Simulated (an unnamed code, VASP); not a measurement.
## C ((6,0) C nanotube) in two plane-wave programs

Wanted: the spread between two codes on one cell, functional and k mesh. Of the first pair: The structure shown is the start of the unnamed-code relaxation below; VASP solves that cell, so the two are compared at the walk's first step.

Program: the unnamed code. Level of theory: plane waves, with VASP 6.6.1 beside it; PBE. Results are calculated unless marked as measured.

## 1. The starting structure

The cell holds 24 atoms: 24 C. Cell: a = 11.497 Å, b = 11.497 Å, c = 4.260 Å, α = 90.0°, β = 90.0°, γ = 90.0°. Vacuum lies along a and b. The structure's axis is c.

## 2. The unnamed code: relaxation, PBE

The unnamed code runs on its default PAW (the set named soft_2) files.

The two programs are compared at the cell with which this relaxation starts, whose forces are those of its first step.

input.yaml

```yaml
crystal:
  lattice:
    - [11.497, 0.0, 0.0]
    - [0.0, 11.497, 0.0]
    - [0.0, 0.0, 4.26]
  atoms:
    - { symbol: C, position: [0.295729321, 0.500014012, 0.0] }
    - { symbol: C, position: [0.397871666, 0.676929744, 0.0] }
    - { symbol: C, position: [0.397871666, 0.32309828, 0.0] }
    - { symbol: C, position: [0.602156357, 0.676929744, 0.0] }
    - { symbol: C, position: [0.602156357, 0.32309828, 0.0] }
    - { symbol: C, position: [0.704298703, 0.500014012, 0.0] }
    - { symbol: C, position: [0.295729321, 0.500014012, 0.333333333] }
    - { symbol: C, position: [0.397871666, 0.676929744, 0.333333333] }
    - { symbol: C, position: [0.397871666, 0.32309828, 0.333333333] }
    - { symbol: C, position: [0.602156357, 0.676929744, 0.333333333] }
    - { symbol: C, position: [0.602156357, 0.32309828, 0.333333333] }
    - { symbol: C, position: [0.704298703, 0.500014012, 0.333333333] }
    - { symbol: C, position: [0.32309828, 0.602156357, 0.5] }
    - { symbol: C, position: [0.32309828, 0.397871666, 0.5] }
    - { symbol: C, position: [0.500014012, 0.704298703, 0.5] }
    - { symbol: C, position: [0.500014012, 0.295729321, 0.5] }
    - { symbol: C, position: [0.676929744, 0.602156357, 0.5] }
    - { symbol: C, position: [0.676929744, 0.397871666, 0.5] }
    - { symbol: C, position: [0.32309828, 0.602156357, 0.833333333] }
    - { symbol: C, position: [0.32309828, 0.397871666, 0.833333333] }
    - { symbol: C, position: [0.500014012, 0.704298703, 0.833333333] }
    - { symbol: C, position: [0.500014012, 0.295729321, 0.833333333] }
    - { symbol: C, position: [0.676929744, 0.602156357, 0.833333333] }
    - { symbol: C, position: [0.676929744, 0.397871666, 0.833333333] }
kpoints:
  mp_grid: { grid: [1, 1, 19] }
scf:
  occupations: { method: fermi_dirac, width: 0.05 }
hamiltonian:
  xc: pbe
relax:
  cell: { fix: [a, b, alpha, beta, gamma] }
  max_steps: 45
  f_tol: 0.03
```

On the command line:

```bash
$ dft run input.yaml --threads 4 --pin off --max-ram 16384MiB --backend cpu --events-out ev --progress --plain --runs-dir out
```

Numbers of over 12 decimals in the logs are rounded to 6 here.

The log of the run:

```text
Engine: dft, aarch64-unknown-linux-gnu
Pseudopotentials: kind: paw
Pseudopotential: C, paw, valence charge 4, recommended cutoff 420 eV (normal), C.paw
Functional definition: PBE
  parameter kappa = 0.804
  parameter beta = 0.066725
  exchange = pbe_x(kappa = kappa, mu = beta*pi^2/3)
  correlation = pbe_c(beta = beta)
Crystal: 24 atoms, lattice volume = 563.091 Å³
Basis set: ecut = 420 eV, 10983 PW (Γ), exchange–correlation on 160×160×60 points (8 copies of the dense FFT grid, shifted against one another)
Bands: 72, of which v1, the nominal top of the filled ones, is band 48 counted from 1 (47 counted from 0)
Symmetry: 16 space group operations
Space group: P42/mmc (ITA 131), of the structure as read, at distance tolerance 8.3e-5 Å
k-points: 10 of 19
Non-local potential: C, projectors of the file, l = 0: 2, l = 1: 2, l = 2: 1
PAW form: soft (Blöchl's): semilocal exchange-correlation on the pseudo side does not see the compensation charge
PAW one-centre angular grid: C, 110 points (default); XC on 64 Gauss nodes
Initial density: superposition of atomic densities (neutral atoms: chi_scale 0, normalization atom), corrected by the library's trained network
Initial wavefunctions: pseudopotential atomic-orbital guess
Functional: x = pbe(κ = 0.804, μ = 0.219515), c = pbe(β = 0.066725)
SCF iter   1: F=—  HF=-6013.457861 eV  |F-HF|=—  |Δ(HF+E_count)|=         —  Δρ=4.71e-3  dr2=6.79e-2  ethr=1.77e-3  ⟨swp⟩=13.9  Hψ=5303  notcnv=0  defer=65
preconditioner: auto → LDOS  [metal: Δε(μ)=0.029 eV  Ē_g=14.179 eV  σ=0.050 eV  W_gap=0.14  n_scr=86 (ndim 8)  ℏωp=15.3 eV  f_vac=0.598  D(μ)=3.11/eV (n_scr^D=8)  β→1.0]
SCF iter   2: F=—  HF=-6013.511096 eV  |F-HF|=—  |Δ(HF+E_count)|=   5.32e-2  Δρ=5.94e-4  dr2=2.53e-3  ethr=7.07e-5  ⟨swp⟩=3.8  Hψ=1677  notcnv=0  defer=156
SCF iter   3: F=—  HF=-6013.511142 eV  |F-HF|=—  |Δ(HF+E_count)|=   4.54e-5  Δρ=1.86e-4  dr2=4.04e-4  ethr=2.63e-6  ⟨swp⟩=2.0  Hψ=1093  notcnv=0  defer=156
SCF iter   4: F=—  HF=-6013.511069 eV  |F-HF|=—  |Δ(HF+E_count)|=   7.22e-5  Δρ=7.90e-5  dr2=4.49e-5  ethr=4.21e-7  ⟨swp⟩=2.0  Hψ=957  notcnv=0  defer=156
SCF iter   5: F=—  HF=-6013.511068 eV  |F-HF|=—  |Δ(HF+E_count)|=   1.12e-6  Δρ=2.08e-5  dr2=2.62e-6  ethr=4.68e-8  ⟨swp⟩=2.0  Hψ=960  notcnv=0  defer=156
SCF iter   6: F=—  HF=-6013.511068 eV  |F-HF|=—  |Δ(HF+E_count)|=   6.76e-7  Δρ=4.14e-6  dr2=1.23e-7  ethr=2.72e-9  ⟨swp⟩=2.0  Hψ=1016  notcnv=0  defer=156
SCF iter   7: F=-6013.511068 eV  HF=-6013.511068 eV  |F-HF|=1.18e-9  |Δ(HF+E_count)|=   2.11e-8  Δρ=4.30e-7  dr2=1.83e-9  ethr=1.04e-10  ⟨swp⟩=4.2  Hψ=2206  notcnv=0
SCF 1 converged in 7 iterations: F = -6013.511068 eV  dr2 = 1.83e-9
  greatest PAW one-centre occupation: 0.678 electrons in one spin orbital (limit 2), on the C atom at site 22 (counted from 0), in its partial waves of l = 0
relax step   1: F+E_penalty+E_count = -6013.51106765 eV  Δ(F+E_penalty+E_count) = +0.000e0 eV  max|allowed force component| = 8.752e-1 eV/Å  Δτ_max = 0.0000 Å  P = +4.575 GPa  Ω = 563.091 Å³  fix = [a, b, alpha, beta, gamma]  reactions: a +5.813, b +5.813 GPa  (7 SCF iters, dr2 threshold 1.00e-7 eV, accepted)
[...]
relax step   3: F+E_penalty+E_count = -6014.14886211 eV  Δ(F+E_penalty+E_count) = -1.036e-1 eV  max|allowed force component| = 2.209e-1 eV/Å  Δτ_max = 0.0226 Å  P = +0.079 GPa  Ω = 563.373 Å³  energy of the carried Pulay correction = -3.698e-4 eV  fix = [a, b, alpha, beta, gamma]  reactions: a +0.174, b +0.174 GPa  (5 SCF iters, dr2 threshold 2.40e-6 eV, accepted)
[...]
relax step   4: F+E_penalty+E_count = -6014.15487022 eV  Δ(F+E_penalty+E_count) = -6.008e-3 eV  max|allowed force component| = 1.285e-2 eV/Å  Δτ_max = 0.0027 Å  P = +0.011 GPa  Ω = 563.404 Å³  energy of the carried Pulay correction = -4.106e-4 eV  fix = [a, b, alpha, beta, gamma]  reactions: a -0.007, b -0.007 GPa  (4 SCF iters, dr2 threshold 2.40e-6 eV, accepted)
[...]
relax step   5: F+E_penalty+E_count = -6014.15503633 eV  Δ(F+E_penalty+E_count) = -1.661e-4 eV  max|allowed force component| = 1.290e-2 eV/Å  Δτ_max = 0.0000 Å  P = +0.015 GPa  Ω = 563.404 Å³  fix = [a, b, alpha, beta, gamma]  reactions: a +0.006, b +0.006 GPa  stress off target by 3.19e-2 GPa on what of the cell is left free  SCF on the basis re-selected at this cell (its energy is not comparable with the rows above)  (5 SCF iters)
basis re-selected at this cell: Δ(F+E_penalty+E_count) = -1.661e-4 eV, ΔP = +0.004 GPa vs the last step (what re-selecting the basis moved, of the pressure what is left beyond the Pulay correction that the steps carried, after the strain that the cell walked since its last selection, with what the two solves' SCF thresholds leave and, on support functions, any second-order correction that the steps lacked; it is no m [...]
SCF converged after 5 iterations
Free energy (F): -6014.155036 eV
Harris-Foulkes:  -6014.155036 eV  (|F-HF|=1.21e-10)
Internal energy: -6014.133929 eV  (E = F + TS)
E sigma→0 (E₀):  -6014.144483 eV
Entropy (-TS):   -0.021107 eV (-0.879 meV/atom)
Fermi energy:    -0.337550 eV
--- Per-component energies (eV) ---
  E_band       = -887.341347
  E_kinetic    = 2172.766568
  E_local      = -19866.196896  (includes V_loc(G=0)·N_el)
  E_nonlocal   = 653.563630
  E_hartree    = 8867.419050
  E_xc         = -1147.836055
  E_vxc        = -1420.829821  (∫ρ·V_xc dr)
  E_paw        = -2382.814624  (= ΣΔE_a)
  E_vpaw       = -161.483903  (= ΣTr[D̂ρ^β])
  E_aug_tail   = 0.000172  (compensation charges beyond the density's cutoff)
  E_ewald      = 5688.964227
  E_smearing   = -0.021107  (= −TS)
  E_closure    = -0.000000  (closes the sum)
  Σ components = -6014.155036   (vs F -6014.155036, Δ=0.00e0)
--- Forces (eV/Å), atoms counted from 1 ---
  atom   1  C     -0.00107126     0.00000000    -0.01217231
  atom   2  C     -0.00035589     0.00020725    -0.01289688
  atom   3  C     -0.00035589    -0.00020725    -0.01289688
  atom   4  C      0.00035589     0.00020725    -0.01289688
  atom   5  C      0.00035589    -0.00020725    -0.01289688
  atom   6  C      0.00107126     0.00000000    -0.01217231
  atom   7  C     -0.00107126     0.00000000     0.01217231
  atom   8  C     -0.00035589     0.00020725     0.01289688
  atom   9  C     -0.00035589    -0.00020725     0.01289688
  atom  10  C      0.00035589     0.00020725     0.01289688
  atom  11  C      0.00035589    -0.00020725     0.01289688
  atom  12  C      0.00107126     0.00000000     0.01217231
  atom  13  C     -0.00020725     0.00035589    -0.01289688
  atom  14  C     -0.00020725    -0.00035589    -0.01289688
  atom  15  C      0.00000000     0.00107126    -0.01217231
  atom  16  C      0.00000000    -0.00107126    -0.01217231
  atom  17  C      0.00020725     0.00035589    -0.01289688
  atom  18  C      0.00020725    -0.00035589    -0.01289688
  atom  19  C     -0.00020725     0.00035589     0.01289688
  atom  20  C     -0.00020725    -0.00035589     0.01289688
  atom  21  C      0.00000000     0.00107126     0.01217231
  atom  22  C      0.00000000    -0.00107126     0.01217231
  atom  23  C      0.00020725     0.00035589     0.01289688
  atom  24  C      0.00020725    -0.00035589     0.01289688
  max |Σ_I F_I| component: 3.47e-18 eV/Å
--- Stress (GPa, compression-positive) ---
        0.005915       0.000000       0.000000
        0.000000       0.005915       0.000000
        0.000000       0.000000       0.031934
  P = ⅓ Tr σ = 0.0146 GPa (0.146 kbar)
--- Relaxed structure (4 steps of the walk, 4 accepted, 1 SCFs on fresh bases) ---
  F+E_penalty+E_count = -6014.15503633 eV   max|allowed force component| = 1.290e-2 eV/Å   (the final SCF, on the basis selected at the relaxed cell)
  cell:  # Å, volume = 563.4042 Å³
    - [11.497, 0.0, 0.0]
    - [0.0, 11.497, 0.0]
    - [0.0, 0.0, 4.262369]
  atoms:
    - { symbol: C, position: [0.289686, 0.500014, 0.00133612] }
    - { symbol: C, position: [0.394849, 0.682165, 0.00132665] }
    - { symbol: C, position: [0.394849, 0.317863, 0.00132665] }
    - { symbol: C, position: [0.605180, 0.682165, 0.00132665] }
    - { symbol: C, position: [0.605180, 0.317863, 0.00132665] }
    - { symbol: C, position: [0.710342, 0.500014, 0.00133612] }
    - { symbol: C, position: [0.289686, 0.500014, 0.331997] }
    - { symbol: C, position: [0.394849, 0.682165, 0.332007] }
    - { symbol: C, position: [0.394849, 0.317863, 0.332007] }
    - { symbol: C, position: [0.605180, 0.682165, 0.332007] }
    - { symbol: C, position: [0.605180, 0.317863, 0.332007] }
    - { symbol: C, position: [0.710342, 0.500014, 0.331997] }
    - { symbol: C, position: [0.317863, 0.605180, 0.501327] }
    - { symbol: C, position: [0.317863, 0.394849, 0.501327] }
    - { symbol: C, position: [0.500014, 0.710342, 0.501336] }
    - { symbol: C, position: [0.500014, 0.289686, 0.501336] }
    - { symbol: C, position: [0.682165, 0.605180, 0.501327] }
    - { symbol: C, position: [0.682165, 0.394849, 0.501327] }
    - { symbol: C, position: [0.317863, 0.605180, 0.832007] }
    - { symbol: C, position: [0.317863, 0.394849, 0.832007] }
    - { symbol: C, position: [0.500014, 0.710342, 0.831997] }
    - { symbol: C, position: [0.500014, 0.289686, 0.831997] }
    - { symbol: C, position: [0.682165, 0.605180, 0.832007] }
    - { symbol: C, position: [0.682165, 0.394849, 0.832007] }
```

Run time: 37 s. Hardware: 4 threads of Arm Neoverse V1, shared host; peak memory 1.3 GiB.

(Continued in part 2 of 2.)

[Lines on the potential files, build, host, timing and source positions are cut from VASP's logs without a mark.]

[Logs are printed without paths, hosts, clocks, repeated set-up lines and the standing remarks that a program may print on its own settings, such as how far it seeks lower states.]

[Hosts, paths, dates, database ids (printed as entryN), source tags and the programs' standing remarks are cut or masked in the printed files.]

[VASP runs that did not converge can be left out without a line of their own.]
